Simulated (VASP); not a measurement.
Computed with PBE GGA, VASP's PBE PAW potentials (set 64) (plane waves; VASP).

The input files of a VASP run:

### INCAR
```
! general
SYSTEM = O47Si24
PREC   = Normal
ENCUT  = 400
LREAL  = Auto
LASPH  = .TRUE.
ISYM   = 0
NELECT = 376.0

! electronic loop
EDIFF  = 1E-5
NELM   = 100
NELMIN = 4
ALGO   = Fast

! smearing
ISMEAR = 0
SIGMA  = 0.05

! functional
GGA    = PE

! ions
IBRION = 2
NSW    = 60
ISIF   = 2
EDIFFG = -0.03

! output
LWAVE  = .TRUE.
LCHARG = .FALSE.
```

File POSCAR:
```
O47Si24
1
   10.0113140830     0.0000000000     0.0000000000
   -5.0056570414     8.6700525770     0.0000000000
    0.0000000000     0.0000000000    10.9995283732
Si O
24 47
Direct
  0.2655450000   0.2655450000   0.0000000000
  0.2344550000   0.0000000000   0.1666660000
  0.0000000000   0.2344550000   0.3333340000
  0.2717070000   0.2705560000   0.4957420000
  0.2344550000   0.0000000000   0.6666660000
  0.0000000000   0.2344550000   0.8333340000
  0.2655450000   0.7655450000   0.0000000000
  0.2344550000   0.5000000000   0.1666660000
  0.0000000000   0.7344550000   0.3333340000
  0.2655450000   0.7655450000   0.5000000000
  0.2344550000   0.5000000000   0.6666660000
  0.0000000000   0.7344550000   0.8333340000
  0.7655450000   0.2655450000   0.0000000000
  0.7344550000   0.0000000000   0.1666660000
  0.4977160000   0.2340760000   0.3365570000
  0.7655450000   0.2655450000   0.5000000000
  0.7344550000   0.0000000000   0.6666660000
  0.5000000000   0.2344550000   0.8333340000
  0.7655450000   0.7655450000   0.0000000000
  0.7344550000   0.5000000000   0.1666660000
  0.5000000000   0.7344550000   0.3333340000
  0.7655450000   0.7655450000   0.5000000000
  0.7344550000   0.5000000000   0.6666660000
  0.5000000000   0.7344550000   0.8333340000
  0.1308580000   0.2046090000   0.3944400000
  0.2933050000   0.4279150000   0.0591120000
  0.0720850000   0.3653900000   0.2257780000
  0.2066950000   0.1346100000   0.1075550000
  0.3644920000   0.0729000000   0.2722660000
  0.1346100000   0.2066950000   0.8924450000
  0.2887710000   0.4242140000   0.5557720000
  0.0720850000   0.3653900000   0.7257780000
  0.2059050000   0.1369010000   0.6116970000
  0.4279150000   0.2933050000   0.9408880000
  0.3653900000   0.0720850000   0.7742220000
  0.1346100000   0.7066950000   0.3924450000
  0.2933050000   0.9279150000   0.0591120000
  0.0720850000   0.8653900000   0.2257780000
  0.2066950000   0.6346100000   0.1075550000
  0.4279150000   0.7933050000   0.4408880000
  0.3653900000   0.5720850000   0.2742220000
  0.1346100000   0.7066950000   0.8924450000
  0.2933050000   0.9279150000   0.5591120000
  0.0720850000   0.8653900000   0.7257780000
  0.2066950000   0.6346100000   0.6075550000
  0.4279150000   0.7933050000   0.9408880000
  0.3653900000   0.5720850000   0.7742220000
  0.6294360000   0.2025210000   0.3945780000
  0.7933050000   0.4279150000   0.0591120000
  0.5696160000   0.3654400000   0.2265460000
  0.7066950000   0.1346100000   0.1075550000
  0.9279150000   0.2933050000   0.4408880000
  0.8653900000   0.0720850000   0.2742220000
  0.6346100000   0.2066950000   0.8924450000
  0.7933050000   0.4279150000   0.5591120000
  0.5720850000   0.3653900000   0.7257780000
  0.7066950000   0.1346100000   0.6075550000
  0.9279150000   0.2933050000   0.9408880000
  0.8653900000   0.0720850000   0.7742220000
  0.6346100000   0.7066950000   0.3924450000
  0.7933050000   0.9279150000   0.0591120000
  0.5720850000   0.8653900000   0.2257780000
  0.7066950000   0.6346100000   0.1075550000
  0.9279150000   0.7933050000   0.4408880000
  0.8653900000   0.5720850000   0.2742220000
  0.6346100000   0.7066950000   0.8924450000
  0.7933050000   0.9279150000   0.5591120000
  0.5720850000   0.8653900000   0.7257780000
  0.7066950000   0.6346100000   0.6075550000
  0.9279150000   0.7933050000   0.9408880000
  0.8653900000   0.5720850000   0.7742220000
```

KPOINTS:
```
Automatic mesh
0
Gamma
1 1 1
0 0 0
```

POTCAR, in this order: Si O (PBE.64 set). Program: vasp_gam.

**Question.** What will the output report for the number of irreducible k-points (NKPTS), largest plane-wave count, FFT grid (NGX, NGY, NGZ)?

**Answer.** 
* **number of irreducible k-points (NKPTS)**: 1
* **largest plane-wave count**: 8688
* **FFT grid (NGX, NGY, NGZ)**: 50 × 50 × 54

The cell is a supercell with a defect, α-quartz SiO2 with one oxygen atom removed, charge +2. The run is not spin-polarised, so no state with unpaired spins was tried.
